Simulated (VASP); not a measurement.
Method: LDA (Ceperley-Alder, Perdew-Zunger), VASP's LDA PAW potentials (set 64) (plane waves; VASP).

The input files of a VASP run:

### KPOINTS
```
Automatic
0
gamma
 13 13 13
```

### INCAR
```
EDIFF  =  1E-8   # SCF stop (eV)
ENCUT  =  520
LREAL  =  .False.   # projection in real space or not
ISIF  =  2   # forces and stress, cell fixed
ALGO  =  Normal
SYSTEM  =  TaC
PREC  =  Accurate
IBRION  =  1   # quasi-Newton
ISMEAR  =  1
EDIFFG  =  -0.001   # ionic stop
LASPH  =  .True.
LMAXMIX  =  6   # l cut-off of mixed one-centre charges
LWAVE  =  .False.
SIGMA  =  0.1   # width (eV)
NELM  =  100   # most electronic steps
NSW  =  30   # most ionic steps
LCHARG  =  .False.
```

POSCAR:
```
TaC
1
    0.0000000000     2.2107256226     2.2107256226
    2.2107256226     0.0000000000     2.2107256226
    2.2107256226     2.2107256226     0.0000000000
Ta C
1 1
Direct
  0.0000000000   0.0000000000   0.0000000000
  0.5000000000   0.5000000000   0.5000000000
```

POTCAR, in this order: Ta_pv C (LDA.64 set). Program: vasp_std.

Q: What will the output report for the number of irreducible k-points (NKPTS), largest plane-wave count, number of space-group operations, FFT grid (NGX, NGY, NGZ)?

A: 
```yaml
number of irreducible k-points (NKPTS): 84
largest_plane_wave_count: 592
number_of_space_group_operations: 48
FFT grid (NGX, NGY, NGZ): 24 × 24 × 24
```

The structure comes from a computed database's TaC entry (Fm-3m); how it stands against other phases isn't given here. It was relaxed first. The start is the result of an earlier pass. The electron count is odd and the run is not spin-polarised, which forces a metal.
